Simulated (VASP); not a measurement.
Level of theory: PW91 GGA, VASP's PBE PAW potentials (set 64) (plane waves; VASP).

VASP input:

File KPOINTS:
```
Automatic mesh
0
Gamma
8 8 11
0 0 0
```

**POSCAR**
```
IrO2
1
    4.5472708544     0.0000000000     0.0000000000
    0.0000000000     4.5472708544     0.0000000000
    0.0000000000     0.0000000000     3.1913239969
Ir O
2 4
Direct
  0.0000000000   0.0000000000   0.0000000000
  0.5000000000   0.5000000000   0.5000000000
  0.3082941995   0.3082941995   0.0000000000
  0.8082941995   0.1917058005   0.5000000000
  0.1917058005   0.8082941995   0.5000000000
  0.6917058005   0.6917058005   0.0000000000
```

INCAR:
```
! general
SYSTEM  = IrO2
PREC    = Accurate
ENCUT   = 520
LREAL   = F
LASPH   = T

! electronic loop
EDIFF   = 1E-7
NELM    = 100
ALGO    = Normal
LMAXMIX = 6

! smearing
ISMEAR  = -5

! functional
GGA     = 91

! ions
ISIF    = 2

! output
LWAVE   = F
LCHARG  = T
LORBIT  = 11
NEDOS   = 601

! other
LEFG    = T
```

POTCAR, in this order: Ir O (PBE.64 set). Program: vasp_std.

What VASP printed:

### OSZICAR
```
       N       E                     dE             d eps       ncg     rms          rms(c)
DAV:   1     0.478962489509E+03    0.47896E+03   -0.21571E+04  4500   0.167E+03
DAV:   2     0.113646018057E+02   -0.46760E+03   -0.45815E+03  4603   0.477E+02
DAV:   3    -0.486555617046E+02   -0.60020E+02   -0.58668E+02  6825   0.164E+02
DAV:   4    -0.510277841358E+02   -0.23722E+01   -0.23489E+01  5501   0.317E+01
DAV:   5    -0.511047876834E+02   -0.77004E-01   -0.76552E-01  6161   0.577E+00    0.476E+01
DAV:   6    -0.434560535941E+02    0.76487E+01   -0.57958E+01  6773   0.659E+01    0.214E+01
DAV:   7    -0.426128706175E+02    0.84318E+00   -0.74193E+00  6830   0.320E+01    0.142E+01
DAV:   8    -0.424996656791E+02    0.11320E+00   -0.77019E-01  7124   0.965E+00    0.117E+00
DAV:   9    -0.424948861235E+02    0.47796E-02   -0.31916E-02  5599   0.146E+00    0.593E-01
DAV:  10    -0.424918451415E+02    0.30410E-02   -0.94915E-03  6702   0.117E+00    0.148E-01
DAV:  11    -0.424916825189E+02    0.16262E-03   -0.16096E-03  5427   0.273E-01    0.557E-02
DAV:  12    -0.424916908282E+02   -0.83093E-05   -0.65216E-05  5957   0.102E-01    0.289E-02
DAV:  13    -0.424916906821E+02    0.14608E-06   -0.13500E-05  5525   0.273E-02    0.574E-03
DAV:  14    -0.424916905580E+02    0.12409E-06   -0.53321E-07  5605   0.561E-03    0.237E-03
DAV:  15    -0.424916904849E+02    0.73073E-07   -0.17452E-07  3312   0.432E-03
   1 F= -.42491690E+02 E0= -.42491690E+02  d E =0.000000E+00
```

### OUTCAR
```
------------------------ aborting loop because EDIFF is reached ----------------------------------------
  FORCE on cell =-STRESS in cart. coord.  units (eV):
  Direction    XX          YY          ZZ          XY          YZ          ZX
  --------------------------------------------------------------------------------------
  Total       -0.0566032     -0.0566032      0.0824116     -0.0000000      0.0000000      0.0000000
  in kB       -1.3742908     -1.3742908      2.0009036     -0.0000000      0.0000000      0.0000000
  external PRESSURE =      -0.2492260 kB  Pullay stress =       0.0000000 kB
  volume of cell :       65.99
      direct lattice vectors                 reciprocal lattice vectors
     4.547270854  0.000000000  0.000000000     0.219912126  0.000000000  0.000000000
     0.000000000  4.547270854  0.000000000     0.000000000  0.219912126  0.000000000
     0.000000000  0.000000000  3.191323997     0.000000000  0.000000000  0.313349569
  FREE ENERGIE OF THE ION-ELECTRON SYSTEM (eV)
  ---------------------------------------------------
  free  energy   TOTEN  =       -42.4916904849 eV

  energy  without entropy=      -42.4916904849  energy(sigma->0) =      -42.49169048

 total charge

# of ion       s       p       d       tot
------------------------------------------
    1        0.603   0.779   6.840   8.223
    2        0.603   0.779   6.840   8.223
    3        1.551   3.440   0.000   4.991
    4        1.551   3.440   0.000   4.991
    5        1.551   3.440   0.000   4.991
    6        1.551   3.440   0.000   4.991
--------------------------------------------------
tot          7.410  15.319  13.681  36.409

 Electric field gradients after diagonalization (V/A^2)
 (convention: |V_zz| > |V_xx| > |V_yy|)
----------------------------------------------------------------------
 ion       V_xx      V_yy      V_zz     asymmetry (V_yy - V_xx)/ V_zz
----------------------------------------------------------------------
   1    -179.283    -4.647   183.930       0.949
   2    -179.283    -4.647   183.930       0.949
   3      58.819    41.152   -99.972       0.177
   4      58.819    41.152   -99.972       0.177
   5      58.819    41.152   -99.972       0.177
   6      58.819    41.152   -99.972       0.177
```
(Selected blocks of OUTCAR.)

For a metal the tetrahedron method with Blöchl corrections gives inexact stress and forces.

The compound is IrO2 in the rutile structure. It was relaxed first.
